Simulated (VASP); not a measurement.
Output of a VASP run:

### OSZICAR
```
       N       E                     dE             d eps       ncg     rms          rms(c)
DAV:   1     0.617368099090E+02    0.61737E+02   -0.83982E+03   431   0.208E+03
DAV:   2    -0.152791096567E+02   -0.77016E+02   -0.75047E+02   426   0.388E+02
DAV:   3    -0.248067768577E+02   -0.95277E+01   -0.93685E+01   506   0.994E+01
DAV:   4    -0.250642680621E+02   -0.25749E+00   -0.25744E+00   481   0.172E+01
DAV:   5    -0.250698034392E+02   -0.55354E-02   -0.55353E-02   501   0.270E+00    0.355E+00
DAV:   6    -0.232739758192E+02    0.17958E+01   -0.90129E-01   501   0.748E+00    0.189E+00
DAV:   7    -0.231715067366E+02    0.10247E+00   -0.54043E-01   491   0.537E+00    0.533E-01
DAV:   8    -0.235424948850E+02   -0.37099E+00   -0.28274E-01   446   0.622E+00    0.397E-01
DAV:   9    -0.232088083286E+02    0.33369E+00   -0.94325E-02   426   0.334E+00    0.178E-01
DAV:  10    -0.232030740928E+02    0.57342E-02   -0.64942E-03   461   0.725E-01    0.120E-01
DAV:  11    -0.232038072975E+02   -0.73320E-03   -0.21269E-03   476   0.775E-01    0.288E-02
DAV:  12    -0.232078746343E+02   -0.40673E-02   -0.39078E-03   416   0.624E-01    0.219E-02
DAV:  13    -0.232076691132E+02    0.20552E-03   -0.54118E-04   446   0.207E-01    0.188E-02
DAV:  14    -0.232076387009E+02    0.30412E-04   -0.20598E-04   416   0.163E-01    0.131E-02
DAV:  15    -0.232074020932E+02    0.23661E-03   -0.73996E-05   426   0.942E-02    0.536E-03
DAV:  16    -0.232076395967E+02   -0.23750E-03   -0.94659E-05   416   0.766E-02    0.104E-02
DAV:  17    -0.232076097467E+02    0.29850E-04   -0.84600E-06   481   0.264E-02    0.907E-03
DAV:  18    -0.232076093902E+02    0.35649E-06   -0.99631E-08   273   0.256E-03
   1 F= -.23207609E+02 E0= -.23207609E+02  d E =-.232076E+02
       N       E                     dE             d eps       ncg     rms          rms(c)
DAV:   1    -0.232098182792E+02   -0.22085E-02   -0.30755E-02   516   0.334E+00    0.270E-01
DAV:   2    -0.232079872326E+02    0.18310E-02   -0.29415E-03   501   0.951E-01    0.137E-01
DAV:   3    -0.232074849982E+02    0.50223E-03   -0.69492E-04   496   0.402E-01    0.406E-02
DAV:   4    -0.232074487911E+02    0.36207E-04   -0.41148E-05   461   0.105E-01    0.163E-02
DAV:   5    -0.232074528473E+02   -0.40562E-05   -0.15099E-05   416   0.628E-02    0.547E-03
DAV:   6    -0.232074533992E+02   -0.55190E-06   -0.72078E-06   416   0.343E-02
   2 F= -.23207453E+02 E0= -.23207453E+02  d E =0.155991E-03
       N       E                     dE             d eps       ncg     rms          rms(c)
DAV:   1    -0.232081609502E+02   -0.70810E-03   -0.78750E-03   516   0.167E+00    0.137E-01
DAV:   2    -0.232077137245E+02    0.44723E-03   -0.72673E-04   501   0.477E-01    0.699E-02
DAV:   3    -0.232075831571E+02    0.13057E-03   -0.17504E-04   496   0.204E-01    0.208E-02
DAV:   4    -0.232075762195E+02    0.69376E-05   -0.11960E-05   426   0.550E-02    0.841E-03
DAV:   5    -0.232075663191E+02    0.99004E-05   -0.44387E-06   416   0.290E-02    0.319E-03
DAV:   6    -0.232075732349E+02   -0.69159E-05   -0.12431E-06   312   0.114E-02    0.113E-03
DAV:   7    -0.232075696262E+02    0.36088E-05   -0.94117E-08   208   0.264E-03    0.150E-04
DAV:   8    -0.232075714733E+02   -0.18472E-05   -0.16637E-08   208   0.125E-03    0.115E-04
DAV:   9    -0.232075706817E+02    0.79164E-06   -0.36400E-09   208   0.662E-04
   3 F= -.23207571E+02 E0= -.23207571E+02  d E =0.387085E-04
```

### OUTCAR
```
------------------------ aborting loop because EDIFF is reached ----------------------------------------
  FORCE on cell =-STRESS in cart. coord.  units (eV):
  Direction    XX          YY          ZZ          XY          YZ          ZX
  --------------------------------------------------------------------------------------
  Total       -0.0413658     -0.0413658     -0.0413658      0.0000000      0.0000000     -0.0000000
  in kB       -1.0331459     -1.0331459     -1.0331459      0.0000000      0.0000000     -0.0000000
  external PRESSURE =      -1.0331459 kB  Pullay stress =       0.0000000 kB
  volume of cell :       64.15
      direct lattice vectors                 reciprocal lattice vectors
     0.000000000  3.177265297  3.177265297    -0.157368036  0.157368036  0.157368036
     3.177265297  0.000000000  3.177265297     0.157368036 -0.157368036  0.157368036
     3.177265297  3.177265297 -0.000000000     0.157368036  0.157368036 -0.157368036
 POSITION                                       TOTAL-FORCE (eV/Angst)
 -----------------------------------------------------------------------------------
      1.58863      1.58863      1.58863        -0.000000     -0.000000     -0.000000
      4.76590      4.76590      4.76590         0.000000      0.000000      0.000000
      0.00000      0.00000      0.00000         0.000000     -0.000000     -0.000000
 -----------------------------------------------------------------------------------
    total drift:                                0.000000     -0.000000     -0.000000
  FREE ENERGIE OF THE ION-ELECTRON SYSTEM (eV)
  ---------------------------------------------------
  free  energy   TOTEN  =       -23.2075706817 eV

  energy  without entropy=      -23.2075706817  energy(sigma->0) =      -23.20757068

 reached required accuracy - stopping structural energy minimisation
```
(Selected blocks of OUTCAR.)

File POSCAR:
```
Mg2Ge
1
    0.0000000000     3.1753152788     3.1753152788
    3.1753152788     0.0000000000     3.1753152788
    3.1753152788     3.1753152788     0.0000000000
Mg Ge
2 1
Direct
  0.2500000000   0.2500000000   0.2500000000
  0.7500000000   0.7500000000   0.7500000000
  0.0000000000   0.0000000000   0.0000000000
```

Write an INCAR and KPOINTS that could have produced this output.

This is not unique; one that fits is the input of the run itself, r2SCAN meta-GGA, plane waves, VASP's PBE PAW potentials (set 64).

KPOINTS:
```
Automatic
0
gamma
  6 6 6
```

INCAR:
```
ALGO = Normal
EDIFF = 1E-6
EDIFFG = -0.02
ENCUT = 400
IBRION = 2
ISIF = 3
ISMEAR = 0
LASPH = .True.
LCHARG = .False.
LMAXMIX = 4
LMIXTAU = .True.
LREAL = .False.
LWAVE = .False.
METAGGA = R2SCAN
NELM = 100
NSW = 60
PREC = Accurate
SIGMA = 0.05
SYSTEM = Mg2Ge
```

POTCAR, in this order: Mg Ge_d (PBE.64 set). Program: vasp_std.

The compound is Mg2Ge in the antifluorite structure. This run relaxes it. Symmetry was kept, so distortions that lower it aren't found. The start is the result of an earlier pass.
